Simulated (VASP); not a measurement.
```
CELL_PARAMETERS angstrom
      4.07301     0.00000     0.00000
      0.00000     4.07301     0.00000
      0.00000     0.00000     4.07301
ATOMIC_POSITIONS crystal
  Cs 0.00000 0.00000 0.00000
  Cl 0.50000 0.50000 0.50000
```

These are PBEsol GGA, VASP's PBE PAW potentials (set 64) (plane waves; VASP) values and carry that method's errors. Settings: 480 eV cut-off, 6×6×6 Γ-centred mesh, Gaussian smearing of 0.050 eV, potentials Cs_sv Cl.

Unless said otherwise, spin-orbit coupling is left out, though it shifts the bands of the heavy elements here.

Each row applies one change to this cell, which was relaxed at other settings and keeps the small stress of the first row; at a fixed cut-off the stress holds a Pulay part, so it need not integrate to ΔE exactly. Stress is in GPa, positive when the cell is compressed; gaps are those on the k-mesh, and 0.00 means metallic.

```csv
change,ΔE (meV/atom),σxx,σyy,σzz,"largest shear component, with its sign (GPa)",largest force (eV/Å),gap (eV)
none,0.0,-0.02,-0.02,-0.02,0.00,0.000,5.21
isotropic strain of -1.0 %,2.0,0.58,0.58,0.58,0.00,0.000,5.17
biaxial strain of +0.5 % in the xz plane,0.2,-0.25,-0.11,-0.25,0.00,0.000,5.15
shear strain γ_xz = -3.0 %,0.9,0.00,0.01,0.00,0.27,0.000,5.19
uniaxial strain of -3.0 % along y,3.9,0.29,1.19,0.29,0.00,0.000,5.07
biaxial strain of +1.0 % in the yz plane,0.9,-0.19,-0.47,-0.47,0.00,0.000,5.10
isotropic strain of +4.0 %,23.2,-1.61,-1.61,-1.61,0.00,0.000,4.72
isotropic strain of -2.0 %,8.0,1.30,1.30,1.30,0.00,0.000,5.12
```

Failed runs are left out, and for metals the shear rows, which the mesh's noise covers.

The compound is CsCl in the CsCl type structure.
